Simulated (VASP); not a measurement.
Input for VASP

### KPOINTS
```
Automatic mesh
0
Gamma
9 9 9
0 0 0
```

### POSCAR
```
NiAl
1
    2.9478000000     0.0000000000     0.0000000000
    0.0000000000     2.9478000000     0.0000000000
    0.0000000000     0.0000000000     2.9478000000
Al Ni
1 1
Selective dynamics
Direct
  0.5407083249   0.5169618020   0.5000000000 F F F
  0.0000000000   0.0000000000   0.0000000000 F F F
```

### INCAR
```
SYSTEM = NiAl
PREC = Accurate
ENCUT = 400
EDIFF = 1E-6
NELM = 100
ALGO = Normal
LREAL = .FALSE.
LASPH = .TRUE.
ISMEAR = 1
SIGMA = 0.1
GGA = PE
LMAXMIX = 4
LWAVE = .FALSE.
LCHARG = .FALSE.
ISIF = 2
IBRION = 2
NSW = 40
EDIFFG = -0.01
```

POTCAR, in this order: Al Ni (PBE.64 set). Program: vasp_std.

The run wrote:

File standard output:
```
 POSCAR found type information on POSCAR AlNi
 POSCAR found :  2 types and       2 ions
 Reading from existing POTCAR
 Reading from existing POTCAR
 LDA part: xc-table for (Slater+PW92), standard interpolation
 POSCAR, INCAR and KPOINTS ok, starting setup
 WAVECAR not read
 entering main loop
       N       E                     dE             d eps       ncg     rms          rms(c)
DAV:   1     0.330582605542E+02    0.33058E+02   -0.47794E+03  4220   0.109E+03
DAV:   2    -0.108059486305E+02   -0.43864E+02   -0.41219E+02  4120   0.185E+02
DAV:   3    -0.117915833722E+02   -0.98563E+00   -0.97698E+00  4830   0.362E+01
DAV:   4    -0.118083004760E+02   -0.16717E-01   -0.16708E-01  4852   0.425E+00
DAV:   5    -0.118087781327E+02   -0.47766E-03   -0.47765E-03  4710   0.735E-01    0.114E+01
DAV:   6    -0.138939222495E+02   -0.20851E+01   -0.59236E+01  4580   0.129E+02    0.162E+01
DAV:   7    -0.104822109163E+02    0.34117E+01   -0.16932E+01  4532   0.775E+01    0.112E+00
DAV:   8    -0.104733676759E+02    0.88432E-02   -0.45135E-01  5046   0.819E+00    0.963E-01
DAV:   9    -0.104600837710E+02    0.13284E-01   -0.52938E-02  4800   0.367E+00    0.176E-01
DAV:  10    -0.104596993194E+02    0.38445E-03   -0.14479E-03  4642   0.546E-01    0.686E-02
DAV:  11    -0.104596912296E+02    0.80898E-05   -0.57380E-05  4734   0.742E-02    0.198E-02
DAV:  12    -0.104596903409E+02    0.88865E-06   -0.20547E-06  3536   0.181E-02
   1 F= -.10459690E+02 E0= -.10459789E+02  d E =-.104597E+02
 curvature:   0.00 expect dE= 0.000E+00 dE for cont linesearch  0.000E+00
 trial: gam= 0.00000 g(F)=  0.000E+00 g(S)=  0.000E+00 ort = 0.000E+00 (trialstep = 0.100E+01)
 search vector abs. value=  0.100E-09
 reached required accuracy - stopping structural energy minimisation
```

File OUTCAR:
```
------------------------ aborting loop because EDIFF is reached ----------------------------------------
  FORCE on cell =-STRESS in cart. coord.  units (eV):
  Direction    XX          YY          ZZ          XY          YZ          ZX
  --------------------------------------------------------------------------------------
  Total       -1.2179108     -1.1526074     -1.1374061      0.1067548      0.0000000      0.0000000
  in kB      -76.1784325    -72.0938010    -71.1429845      6.6773486      0.0000000      0.0000000
  external PRESSURE =     -73.1384060 kB  Pullay stress =       0.0000000 kB
  volume of cell :       25.61
      direct lattice vectors                 reciprocal lattice vectors
     2.947800000  0.000000000  0.000000000     0.339236040  0.000000000  0.000000000
     0.000000000  2.947800000  0.000000000     0.000000000  0.339236040  0.000000000
     0.000000000  0.000000000  2.947800000     0.000000000  0.000000000  0.339236040
 POSITION                                       TOTAL-FORCE (eV/Angst)
 -----------------------------------------------------------------------------------
      1.59390      1.52390      1.47390        -0.539827     -0.234446      0.000000
      0.00000      0.00000      0.00000         0.539827      0.234446      0.000000
 -----------------------------------------------------------------------------------
    total drift:                                0.000124      0.000073      0.000000
  FREE ENERGIE OF THE ION-ELECTRON SYSTEM (eV)
  ---------------------------------------------------
  free  energy   TOTEN  =       -10.4596903409 eV

  energy  without entropy=      -10.4599865174  energy(sigma->0) =      -10.45978907

 reached required accuracy - stopping structural energy minimisation
```
(Selected blocks of OUTCAR.)

Task: The run ends quietly. Is anything wrong with it?

Result: The cause: selective dynamics freezes every atom. The run ends without an error. Against the sound run, the energy per atom (σ→0) increases by 0.019 eV/atom; the pressure rises by 1.12 GPa; the largest force rises by 0.579 eV/Å. To mend it, correct POSCAR.
### POSCAR
```
NiAl
1
    2.9478000000     0.0000000000     0.0000000000
    0.0000000000     2.9478000000     0.0000000000
    0.0000000000     0.0000000000     2.9478000000
Al Ni
1 1
Direct
  0.5407083249   0.5169618020   0.5000000000
  0.0000000000   0.0000000000   0.0000000000
```
The mended run (PBE GGA, plane waves, VASP's PBE PAW potentials (set 64)) converges, and its OSZICAR ends with
```
   4 F= -.10497604E+02 E0= -.10497740E+02  d E =-.379136E-01
```

The compound is NiAl in the CsCl type structure. The cell was not relaxed at this level, atoms are displaced from their ideal sites. The run is not spin-polarised, so no magnetic state was tried. The electron count is odd and the run is not spin-polarised, which forces a metal.
